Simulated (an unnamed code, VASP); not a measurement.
# RbTaS3 in two plane-wave programs, part 2 of 2

One calculation is typed for both programs; each brings its own data sets. How far apart do they land? The cell is generated by rule, not measured, and may not be a known phase. The cell is taken from a series of runs on this material, whose earlier steps may have relaxed, scaled, displaced or heated it; both programs get it as it stands.

VASP 6.6.1 and the unnamed code.

So far: The starting structure; VASP: relaxation of cell and atoms, LDA.

The structure was built from a prototype and need not be the compound's stable phase.

**3. The unnamed code: relaxation of cell and atoms, LDA**

Level of this step: the unnamed code beside VASP: Kohn-Sham DFT, plane waves, LDA (unnamed code).

The unnamed code runs on its default PAW (the set named soft_2) files.

The same cell, functional (in two slightly different forms), mesh and smearing now go to the unnamed code, which takes its cutoff from its data sets.

The input, input.yaml:

```yaml
crystal:
  lattice:
    - [4.9797, 0.0, 0.0]
    - [0.0, 4.9797, 0.0]
    - [0.0, 0.0, 4.9797]
  atoms:
    - { symbol: Rb, position: [0.0, 0.0, 0.0] }
    - { symbol: Ta, position: [0.5, 0.5, 0.5] }
    - { symbol: S, position: [0.5, 0.5, 0.0] }
    - { symbol: S, position: [0.5, 0.0, 0.5] }
    - { symbol: S, position: [0.0, 0.5, 0.5] }
kpoints:
  mp_grid: { grid: [4, 4, 4] }
hamiltonian:
  xc: lda
scf:
  occupations: { method: fermi_dirac, width: 0.02 }
relax:
  f_tol: 0.01
  max_steps: 80
  cell: {}
```

On the command line:

```bash
dft run input.yaml --threads 4 --pin off --max-ram 9216MiB --backend cpu --events-out ev --progress --plain --runs-dir out
```

Numbers of over 12 decimals in the logs are rounded to 6 here.

Output:

```text
Engine: dft, aarch64-unknown-linux-gnu
Pseudopotentials: kind: paw
Pseudopotential: Rb, paw, valence charge 9, recommended cutoff 420 eV (normal), Rb.paw
Pseudopotential: Ta, paw, valence charge 13, recommended cutoff 420 eV (normal), Ta.paw
Pseudopotential: S, paw, valence charge 6, recommended cutoff 420 eV (normal), S.paw
Functional definition: SPW92
  exchange = slater_x
  correlation = pw_c
Crystal: 5 atoms, lattice volume = 123.484 Å³
Basis set: ecut = 420 eV, 2469 PW (Γ)
Bands: 25, of which v1, the nominal top of the filled ones, is band 20 counted from 1 (19 counted from 0)
Symmetry: 48 space group operations
Space group: Pm-3m (ITA 221), of the structure as read, at distance tolerance 5.0e-5 Å
k-points: 10 of 64
Non-local potential: Rb, projectors of the file, l = 0: 3, l = 1: 2, l = 2: 2
Non-local potential: Ta, projectors of the file, l = 0: 3, l = 1: 2, l = 2: 2, l = 3: 1
Non-local potential: S, projectors of the file, l = 0: 2, l = 1: 2, l = 2: 2
PAW form: soft (Blöchl's): semilocal exchange-correlation on the pseudo side does not see the compensation charge
PAW frozen core: Rb, regenerated for the run's functional, and the local potential with it (the file was generated under x = pbe(κ = 0.804, μ = 0.219515), c = pbe(β = 0.066725))
PAW frozen core: Ta, regenerated for the run's functional, and the local potential with it (the file was generated under x = pbe(κ = 0.804, μ = 0.219515), c = pbe(β = 0.066725))
PAW frozen core: S, regenerated for the run's functional, and the local potential with it (the file was generated under x = pbe(κ = 0.804, μ = 0.219515), c = pbe(β = 0.066725))
PAW one-centre angular grid: Rb, 110 points (default); XC on 64 Gauss nodes
PAW one-centre angular grid: Ta, 590 points (default); XC on 64 Gauss nodes
PAW one-centre angular grid: S, 110 points (default); XC on 64 Gauss nodes
Initial density: superposition of atomic densities (neutral atoms: chi_scale 0, normalization atom), corrected by the library's trained network
Initial wavefunctions: pseudopotential atomic-orbital guess
Functional: x = slater, c = lda
SCF iter   1: F=—  HF=-15467.032422 eV  |F-HF|=—  |Δ(HF+E_count)|=         —  Δρ=1.43e-2  dr2=5.80e-1  ethr=1.77e-3  ⟨swp⟩=6.8  Hψ=1264  notcnv=0
preconditioner: auto → Resta (q_TF=auto, 2.261 Å⁻¹)  ε∞=6.0  [insulator: Δε(μ)=0.526 eV  Ē_g=8.190 eV  σ=0.020 eV  W_gap=1.00  n_scr=26 (ndim 8)  ℏωp=18.3 eV  f_vac=0.010  D(μ)=0.00/eV (n_scr^D=0)  ε∞_Penn≈6.0]
SCF iter   2: F=—  HF=-15466.956762 eV  |F-HF|=—  |Δ(HF+E_count)|=   7.57e-2  Δρ=7.49e-3  dr2=1.56e-1  ethr=1.45e-3  ⟨swp⟩=1.0  Hψ=330  notcnv=0
SCF iter   3: F=—  HF=-15466.927061 eV  |F-HF|=—  |Δ(HF+E_count)|=   2.97e-2  Δρ=1.02e-3  dr2=1.98e-3  ethr=3.90e-4  ⟨swp⟩=2.4  Hψ=355  notcnv=0  defer=4
SCF iter   4: F=—  HF=-15466.926666 eV  |F-HF|=—  |Δ(HF+E_count)|=   3.95e-4  Δρ=1.18e-4  dr2=2.93e-5  ethr=4.95e-6  ⟨swp⟩=2.0  Hψ=354  notcnv=0  defer=7
SCF iter   5: F=—  HF=-15466.926663 eV  |F-HF|=—  |Δ(HF+E_count)|=   3.50e-6  Δρ=2.55e-5  dr2=2.35e-6  ethr=7.33e-8  ⟨swp⟩=2.1  Hψ=346  notcnv=0  defer=7
SCF iter   6: F=-15466.926662 eV  HF=-15466.926662 eV  |F-HF|=2.08e-8  |Δ(HF+E_count)|=   3.65e-7  Δρ=5.82e-6  dr2=7.14e-8  ethr=2.50e-10  ⟨swp⟩=3.4  Hψ=1054  notcnv=0
SCF 1 converged in 6 iterations: F = -15466.926662 eV  dr2 = 7.14e-8
  greatest PAW one-centre occupation: 1.000 electrons in one spin orbital (limit 2), on the Ta atom at site 1 (counted from 0), in its partial waves of l = 0
relax step   1: F+E_penalty+E_count = -15466.92666241 eV  Δ(F+E_penalty+E_count) = +0.000e0 eV  max|allowed force component| = 4.970e-29 eV/Å  Δτ_max = 0.0000 Å  P = -9.121 GPa  Ω = 123.484 Å³  (6 SCF iters, dr2 threshold 1.00e-7 eV, accepted)
[...]
relax step   2: F+E_penalty+E_count = -15467.37039964 eV  Δ(F+E_penalty+E_count) = -4.437e-1 eV  max|allowed force component| = 3.524e-30 eV/Å  Δτ_max = 0.0000 Å  P = +2.331 GPa  Ω = 106.582 Å³  energy of the carried Pulay correction = +1.365e-3 eV  (6 SCF iters, dr2 threshold 5.00e-7 eV, accepted)
[...]
relax step   3: F+E_penalty+E_count = -15467.38682997 eV  Δ(F+E_penalty+E_count) = -1.643e-2 eV  max|allowed force component| = 3.261e-30 eV/Å  Δτ_max = 0.0000 Å  P = -0.508 GPa  Ω = 109.635 Å³  energy of the carried Pulay correction = +1.104e-3 eV  (6 SCF iters, dr2 threshold 5.00e-7 eV, accepted)
[...]
relax step   4: F+E_penalty+E_count = -15467.38780218 eV  Δ(F+E_penalty+E_count) = -9.722e-4 eV  max|allowed force component| = 2.577e-30 eV/Å  Δτ_max = 0.0000 Å  P = -0.020 GPa  Ω = 109.076 Å³  energy of the carried Pulay correction = +1.151e-3 eV  (6 SCF iters, dr2 threshold 5.00e-7 eV, accepted)
[...]
relax step   5: F+E_penalty+E_count = -15467.38687194 eV  Δ(F+E_penalty+E_count) = +9.302e-4 eV  max|allowed force component| = 9.729e-30 eV/Å  Δτ_max = 0.0000 Å  P = -0.023 GPa  Ω = 109.076 Å³  stress off target by 2.32e-2 GPa  SCF on the basis re-selected at this cell (its energy is not comparable with the rows above)  (8 SCF iters)
basis re-selected at this cell: Δ(F+E_penalty+E_count) = +9.302e-4 eV, ΔP = -0.004 GPa vs the last step (what re-selecting the basis moved, of the pressure what is left beyond the Pulay correction that the steps carried, after the strain that the cell walked since its last selection, with what the two solves' SCF thresholds leave and, on support functions, any second-order correction that the steps lacked; it is no measure of the basis error at this ecutwfc). The dense FFT grid was sized anew with the basis: this SCF ran on 32×32×32 points, the steps before it on 36×36×36, so part of this shift can come from that change (see relax.cell in the input reference). [rest of the remark cut]
SCF converged after 8 iterations
Free energy (F): -15467.386872 eV
Harris-Foulkes:  -15467.386872 eV  (|F-HF|=3.64e-12)
Internal energy: -15467.386872 eV  (E = F + TS)
E sigma→0 (E₀):  -15467.386872 eV
Entropy (-TS):   -0.000000 eV (-0.000 meV/atom)
Fermi energy:    7.657444 eV
--- Per-component energies (eV) ---
  E_band       = -270.280618
  E_kinetic    = 884.323742
  E_local      = -1875.455717  (includes V_loc(G=0)·N_el)
  E_nonlocal   = 285.276654
  E_hartree    = 608.144823
  E_xc         = -636.716985
  E_vxc        = -606.270439  (∫ρ·V_xc dr)
  E_paw        = -12378.898145  (= ΣΔE_a)
  E_vpaw       = -174.444626  (= ΣTr[D̂ρ^β])
  E_aug_tail   = 0.000121  (compensation charges beyond the density's cutoff)
  E_ewald      = -2355.051119
  E_core_change = 0.989755  (= ΣΔE_core)
  E_smearing   = -0.000000  (= −TS)
  E_closure    = -0.000000  (closes the sum)
  Σ components = -15467.386872   (vs F -15467.386872, Δ=0.00e0)
--- Forces (eV/Å), atoms counted from 1 ---
  atom   1  Rb    -0.00000000    -0.00000000    -0.00000000
  atom   2  Ta     0.00000000    -0.00000000     0.00000000
  atom   3  S     -0.00000000    -0.00000000     0.00000000
  atom   4  S      0.00000000    -0.00000000     0.00000000
  atom   5  S      0.00000000     0.00000000     0.00000000
  max |Σ_I F_I| component: 1.45e-29 eV/Å
--- Stress (GPa, compression-positive) ---
       -0.023223      -0.000000      -0.000000
       -0.000000      -0.023223       0.000000
       -0.000000       0.000000      -0.023223
  P = ⅓ Tr σ = -0.0232 GPa (-0.232 kbar)
--- Relaxed structure (4 steps of the walk, 4 accepted, 1 SCFs on fresh bases) ---
  F+E_penalty+E_count = -15467.38687194 eV   max|allowed force component| = 9.729e-30 eV/Å   (the final SCF, on the basis selected at the relaxed cell)
  cell:  # Å, volume = 109.0756 Å³
    - [4.777960, 0, 0]
    - [0, 4.777960, 0.0]
    - [0, 0.0, 4.777960]
  atoms:
    - { symbol: Rb, position: [0, 0, 0] }
    - { symbol: Ta, position: [0.5, 0.5, 0.5] }
    - { symbol: S, position: [0.5, 0.5, 0] }
    - { symbol: S, position: [0.5, 0, 0.5] }
    - { symbol: S, position: [0, 0.5, 0.5] }
```

It took 2.6 s on 4 threads of Arm Neoverse V2, shared host; peak memory 0.4 GiB.

**4. Comparison**

Known differences besides the potentials themselves: the two LDA forms differ slightly; the data sets hold 40 valence electrons in the unnamed code (on its default PAW (the set named soft_2) files) and 38 in VASP; the cutoff is 420 eV in the unnamed code and 600 eV in VASP; VASP's log shows a relativistic correction to its local exchange, the unnamed code's none; the unnamed code adds a Pulay correction to the stress that steers its cell, VASP none. Total energies have different zeros and are not compared.

The two programs side by side:

| quantity | unnamed code | VASP | difference |
| --- | --- | --- | --- |
| volume (Å³) | 109.08 | 109.36 | -0.26 % |
| edge a after relaxation, in the typed setting (Å) | 4.778 | 4.782 | -0.08 % |

**5. What came out**

```
difference in volume (relaxation of cell and atoms, LDA) : -0.26 %
```

The difference in volume is -0.26 % (relaxation of cell and atoms, LDA), within the 1.2 % picked in this series as the mark of a large difference, as far as the stopping tolerances let one tell. The data sets hold unlike numbers of valence electrons (40 in the unnamed code and 38 in VASP), so part of the differences may come from the potentials. How closely two codes agree says nothing of how well the functional describes the real material.

[Lines on the potential files, build, host, timing and source positions are cut from VASP's logs without a mark.]

[Logs are printed without paths, hosts, clocks, repeated set-up lines and the standing remarks that a program may print on its own settings, such as how far it seeks lower states.]

[Hosts, paths, dates, database ids (printed as entryN), source tags and the programs' standing remarks are cut or masked in the printed files.]

[VASP runs that did not converge can be left out without a line of their own.]
